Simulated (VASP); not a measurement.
Level of theory: LDA (Ceperley-Alder, Perdew-Zunger), VASP's LDA PAW potentials (set 64) (plane waves; VASP).

Input for VASP

File KPOINTS:
```
k-points along high-symmetry lines
8
Line-mode
Reciprocal
  0.000000   0.000000   0.000000 ! GAMMA
 -0.500000   0.500000   0.000000 ! Y

 -0.500000   0.500000   0.000000 ! Y
 -0.286680   0.713320   0.000000 ! C_0

  0.286680   0.286680   0.000000 ! SIGMA_0
  0.000000   0.000000   0.000000 ! GAMMA

  0.000000   0.000000   0.000000 ! GAMMA
  0.000000   0.000000   0.500000 ! Z

  0.000000   0.000000   0.500000 ! Z
  0.286680   0.286680   0.500000 ! A_0

 -0.286680   0.713320   0.500000 ! E_0
 -0.500000   0.500000   0.500000 ! T

 -0.500000   0.500000   0.500000 ! T
 -0.500000   0.500000   0.000000 ! Y

  0.000000   0.000000   0.000000 ! GAMMA
  0.000000   0.500000   0.000000 ! S

  0.000000   0.500000   0.000000 ! S
  0.000000   0.500000   0.500000 ! R

  0.000000   0.500000   0.500000 ! R
  0.000000   0.000000   0.500000 ! Z

  0.000000   0.000000   0.500000 ! Z
 -0.500000   0.500000   0.500000 ! T
```

### POSCAR
```
FeB
1
    1.3060370363    -3.6256573226     0.0000000000
    1.3060370363     3.6256573226    -0.0000000000
    0.0000000000    -0.0000000000     3.1269225191
Fe B
2 2
Direct
  0.8601973528   0.1398026472   0.7500000000
  0.1398026472   0.8601973528   0.2500000000
  0.5759063039   0.4240936961   0.7500000000
  0.4240936961   0.5759063039   0.2500000000
```

### INCAR
```
LMAXMIX=4   # l cut-off of mixed one-centre charges
ICHARG=11
SIGMA=0.05   # width (eV)
ALGO=Normal
ENCUT=520   # plane-wave cut-off (eV)
ISMEAR=0   # Gaussian
NELM=100   # most electronic steps
LORBIT=11   # lm-projected
SYSTEM=FeB
LREAL=.False.
EDIFF=1E-7
PREC=Accurate
LCHARG=.False.
LWAVE=.False.
LASPH=.True.   # aspherical one-centre terms
```

POTCAR, in this order: Fe B (LDA.64 set). Program: vasp_std. Read from the step before: CHGCAR.

Output of the run:

### OUTCAR
```
 ion  position               nearest neighbor table
   1  0.860  0.140  0.750-   3 2.04   3 2.04   3 2.06   4 2.09   4 2.09   4 2.09   4 2.09   2 2.56
                             2 2.56   2 2.59   2 2.59   2 2.59   2 2.59
   2  0.140  0.860  0.250-   4 2.04   4 2.04   4 2.06   3 2.09   3 2.09   3 2.09   3 2.09   1 2.56
                             1 2.56   1 2.59   1 2.59   1 2.59   1 2.59
   3  0.576  0.424  0.750-   4 1.91   4 1.91   1 2.04   1 2.04   1 2.06   2 2.09   2 2.09   2 2.09
                             2 2.09
   4  0.424  0.576  0.250-   3 1.91   3 1.91   2 2.04   2 2.04   2 2.06   1 2.09   1 2.09   1 2.09
                             1 2.09
  LATTYP: Found a base centered orthorhombic cell.
 ALAT       =     2.6120740726
 B/A-ratio  =     2.7760754265
 C/A-ratio  =     1.1971033103
 Subroutine PRICEL returns:
 Original cell was already a primitive cell.
 Subroutine GETGRP returns: Found  8 space group operations
The static configuration has the point symmetry C_2h.
 The point group associated with its full space group is D_2h.
The dynamic configuration has the point symmetry C_2h.
 Subroutine INISYM returns: Found  8 space group operations
   k-points           NKPTS =     88   k-points in BZ     NKDIM =     88   number of bands    NBANDS=     15
   number of dos      NEDOS =    301   number of ions     NIONS =      4
   total plane-waves  NPLWV =  21600
   dimension x,y,z NGX =    30 NGY =   30 NGZ =   24
   dimension x,y,z NGXF=    60 NGYF=   60 NGZF=   48
   ions per type =               2   2
   PREC   = accura    normal or accurate (medium, high low for compatibility)
   ISTART =      0    job   : 0-new  1-cont  2-samecut
   ICHARG =     11    charge: 1-file 2-atom 10-const
   ISPIN  =      1    spin polarized calculation?
   LNONCOLLINEAR =      F non collinear calculations
   LSORBIT =      F    spin-orbit coupling
   INIWAV =      1    electr: 0-lowe 1-rand  2-diag
   ENCUT  =  520.0 eV  38.22 Ry    6.18 a.u.   7.17  7.17  5.81*2*pi/ulx,y,z
   NELM   =    100;   NELMIN=  2; NELMDL= -5     # of ELM steps
   EDIFF  = 0.1E-06   stopping-criterion for ELM
   LREAL  =      F    real-space projection
   NLSPLINE    = F    spline interpolate recip. space projectors
   LMAXMIX     =    4 max onsite mixed and CHGCAR
   VOSKOWN=      0    Vosko Wilk Nusair interpolation
...
```

**OSZICAR**
```
       N       E                     dE             d eps       ncg     rms          rms(c)
DAV:   1     0.117204251538E+03    0.11720E+03   -0.10466E+04  2655   0.190E+03
DAV:   2    -0.286031261799E+02   -0.14581E+03   -0.14187E+03  2654   0.340E+02
DAV:   3    -0.352725923484E+02   -0.66695E+01   -0.65093E+01  3491   0.893E+01
DAV:   4    -0.354371404872E+02   -0.16455E+00   -0.16429E+00  3119   0.127E+01
DAV:   5    -0.354416093259E+02   -0.44688E-02   -0.44684E-02  3553   0.163E+00
DAV:   6    -0.354417491077E+02   -0.13978E-03   -0.13978E-03  3349   0.245E-01
DAV:   7    -0.354417521085E+02   -0.30008E-05   -0.30020E-05  3650   0.277E-02
DAV:   8    -0.354417522305E+02   -0.12201E-06   -0.12110E-06  2506   0.420E-03
DAV:   9    -0.354417522367E+02   -0.62332E-08   -0.75679E-08  2172   0.116E-03
   1 F= -.35441752E+02 E0= -.35438814E+02  d E =-.587686E-02
```

File OUTCAR:
```
 val. band max:        8.5347630841   @ k =   0.0000   0.0714   0.0000

 cond. band min:       8.5570397297   @ k =   0.0000   0.0000   0.1429



 k-point     1 :       0.0000    0.0000    0.0000
  band No.  band energies     occupation
      1      -5.2353      2.00000
      2       1.1427      2.00000
      3       4.0528      2.00000
      4       4.3351      2.00000
      5       4.4303      2.00000
      6       5.9483      2.00000
      7       6.0225      2.00000
      8       6.9888      2.00000
      9       7.3219      2.00000
     10       7.6059      2.00000
     11       7.9936      2.00000
     12       8.6886      0.00018
     13       8.8622      0.00000
     14      12.4070      0.00000
     15      14.1494      0.00000

 k-point     2 :      -0.0714    0.0714    0.0000
  band No.  band energies     occupation
      1      -5.1879      2.00000
      2       1.0784      2.00000
      3       4.0272      2.00000
      4       4.0935      2.00000
      5       4.6853      2.00000
      6       5.9011      2.00000
      7       6.0333      2.00000
      8       6.9813      2.00000
      9       7.3633      2.00000
     10       7.5668      2.00000
     11       8.0342      2.00000
     12       8.5988      0.22700
     13       8.9489      0.00000
     14      12.5699      0.00000
     15      13.9731      0.00000

 k-point     3 :      -0.1429    0.1429    0.0000
  band No.  band energies     occupation
      1      -5.0484      2.00000
      2       0.8743      2.00000
      3       3.8968      2.00000
      4       3.9570      2.00000
      5       4.9170      2.00000
      6       5.8030      2.00000
      7       6.0638      2.00000
      8       6.9685      2.00000
      9       7.4826      2.00000
     10       7.4847      2.00000
     11       8.1226      2.00000
     12       8.3672      2.00000
     13       9.1882      0.00000
     14      12.9915      0.00000
     15      13.5369      0.00000

...
```

The density is held fixed in this step, so its total energy and stress have no physical meaning.

The structure comes from a computed database's FeB entry (Cmcm); how it stands against other phases isn't given here. It was relaxed first, which changed the volume by -8 %. The run is not spin-polarised, so no magnetic state was tried.
